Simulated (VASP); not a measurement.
OSZICAR of a VASP run on Be2C (antifluorite):

File OSZICAR:
```
       N       E                     dE             d eps       ncg     rms          rms(c)
DAV:   1     0.344497824669E+01    0.34450E+01   -0.40871E+03   560   0.910E+02
DAV:   2    -0.191525881092E+02   -0.22598E+02   -0.21393E+02   896   0.122E+02
DAV:   3    -0.194407842640E+02   -0.28820E+00   -0.28088E+00   640   0.157E+01
DAV:   4    -0.194425128226E+02   -0.17286E-02   -0.17286E-02   936   0.128E+00
DAV:   5    -0.194425133823E+02   -0.55972E-06   -0.55968E-06   648   0.146E-02    0.521E+00
DAV:   6    -0.184726470252E+02    0.96987E+00   -0.39354E+00   568   0.110E+01    0.212E+00
DAV:   7    -0.184206849212E+02    0.51962E-01   -0.15044E-01   816   0.300E+00    0.123E+00
DAV:   8    -0.184082302200E+02    0.12455E-01   -0.97570E-03   568   0.120E+00    0.151E-01
DAV:   9    -0.184082380266E+02   -0.78066E-05   -0.77415E-05   928   0.910E-02    0.113E-01
DAV:  10    -0.184082597025E+02   -0.21676E-04   -0.10904E-04   632   0.705E-02    0.122E-02
DAV:  11    -0.184082559031E+02    0.37994E-05   -0.13166E-05   656   0.225E-02    0.487E-03
DAV:  12    -0.184082555062E+02    0.39684E-06   -0.29937E-06   576   0.116E-02
   1 F= -.18408256E+02 E0= -.18408256E+02  d E =-.184083E+02
       N       E                     dE             d eps       ncg     rms          rms(c)
DAV:   1    -0.184155559439E+02   -0.73000E-02   -0.11353E-01   648   0.319E+00    0.362E-01
DAV:   2    -0.184118779001E+02    0.36780E-02   -0.14813E-02   560   0.776E-01    0.981E-02
DAV:   3    -0.184117485457E+02    0.12935E-03   -0.97915E-04   760   0.244E-01    0.291E-02
DAV:   4    -0.184117330377E+02    0.15508E-04   -0.28509E-05   688   0.399E-02    0.820E-03
DAV:   5    -0.184117325561E+02    0.48154E-06   -0.57859E-06   616   0.158E-02
   2 F= -.18411733E+02 E0= -.18411733E+02  d E =-.347705E-02
       N       E                     dE             d eps       ncg     rms          rms(c)
DAV:   1    -0.184120571105E+02   -0.32407E-03   -0.38306E-03   656   0.584E-01    0.677E-02
DAV:   2    -0.184119286203E+02    0.12849E-03   -0.51379E-04   560   0.144E-01    0.184E-02
DAV:   3    -0.184119232802E+02    0.53400E-05   -0.33013E-05   776   0.448E-02    0.542E-03
DAV:   4    -0.184119218231E+02    0.14571E-05   -0.88887E-07   296   0.729E-03    0.139E-03
DAV:   5    -0.184119216054E+02    0.21764E-06   -0.13498E-07   280   0.279E-03
   3 F= -.18411922E+02 E0= -.18411922E+02  d E =-.366610E-02
```

Task: Which electronic solver shows in the log?

Result: It is blocked Davidson (ALGO = Normal, or the opening steps of other solvers). The INCAR had ALGO = Normal.

Task: Can the final energy be trusted as converged?

Result: The calculation finished and met its thresholds. It stopped with EDIFF = 1E-6, NELM = 100, NSW = 60 and EDIFFG = -0.01 after 3 ionic steps (PBEsol GGA, plane waves, VASP's PBE PAW potentials (set 64)).

The compound is Be2C in the antifluorite structure. This run relaxes it. Symmetry was kept, so distortions that lower it aren't found.
